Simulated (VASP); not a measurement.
A cell of Ta (bcc) near equilibrium:

```
CELL_PARAMETERS angstrom
     -1.65973     1.65973     1.65973
      1.65973    -1.65973     1.65973
      1.65973     1.65973    -1.65973
ATOMIC_POSITIONS crystal
  Ta 0.00000 0.00000 0.00000
```

Computed with PBE GGA, VASP's PBE PAW potentials (set 64) (plane waves; VASP).

```csv
run,ΔE (meV/atom),σxx,σyy,σzz,"largest shear component, with its sign (GPa)",largest force (eV/Å)
as it is,0.0,-0.01,-0.01,-0.01,0.00,0.000
after one change,5.2,3.50,4.68,4.68,0.00,0.000
```
Stress is in GPa, positive when the cell is compressed.

**Question.** Name the change that produced these shifts.
(A) uniaxial strain of +1.5 % along z
(B) biaxial strain of -1.0 % in the yz plane
(C) uniaxial strain of +0.5 % along z
(D) biaxial strain of -4.0 % in the xy plane

**Answer.** B, biaxial strain of -1.0 % in the yz plane

The crystal is elemental Ta in the bcc structure.
